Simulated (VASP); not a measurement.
Consider the following.

```
CELL_PARAMETERS angstrom
      0.00000     2.15853     2.15853
      2.15853     0.00000     2.15853
      2.15853     2.15853     0.00000
ATOMIC_POSITIONS crystal
  Be 0.25000 0.25000 0.25000
  Be 0.75000 0.75000 0.75000
  C  0.00579 0.00579 0.99421
```

Computed with PBEsol GGA, VASP's PBE PAW potentials (set 64) (plane waves; VASP). Numerical set-up: 600 eV cut-off, 8×8×8 Γ-centred mesh, Gaussian smearing of 0.050 eV, potentials Be C.

Problem. Estimate the energy per atom (σ→0), largest force, band gap (on the k-mesh) with the smallest direct gap where there is one.

Solution. 
* **band gap (on the k-mesh)**: 1.06 eV
* **smallest direct gap (on the k-mesh)**: 4.10 eV
* **energy per atom (σ→0)**: -6.136 eV/atom
* **largest force**: 0.282 eV/Å

Total energies compare only between runs with the same potentials, cut-off and functional.

The compound is Be2C in the antifluorite structure. This cell was strained or had an atom moved on purpose.
